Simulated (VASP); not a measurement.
AlGaSb2 (an interface model), 16 atoms in the cell. The cell holds a interface, 16 atoms: a = 4.357 Å, b = 6.161 Å, c = 17.427 Å, α = 90.00°, β = 90.00°, γ = 90.00°. 

```yaml
Program: VASP 6.6.1
Task: electrostatic potential
Functional: PBE
Potentials_or_basis: VASP PAW PBE potentials, release 64 (Al, Sb, Ga_d)
Cutoff: 520 eV
k_mesh: 6 × 5 × 2
Occupations: gaussian, width 0.05 eV
Spin: no spin polarisation
Further_INCAR_settings: ALGO = Normal; EDIFF = 1e-06
```

Potentials or basis: VASP PAW PBE potentials, release 64 (Al, Sb, Ga_d).

Run with:

```bash
$ cat potpaw_PBE.64/Al/POTCAR potpaw_PBE.64/Sb/POTCAR potpaw_PBE.64/Ga_d/POTCAR > POTCAR
$ mpirun -np 8 vasp_std > vasp.out
```

Hardware: 8 MPI ranks on AMD EPYC 7R13 Processor (Zen 3) (shared host).

Task: Estimate the wall time of this run.

Result: Wall time 3.3 min on 8 MPI ranks on AMD EPYC 7R13 Processor (Zen 3) (shared host), peak memory 0.85 GiB a rank. Counts: scf iterations 16, k points 24.
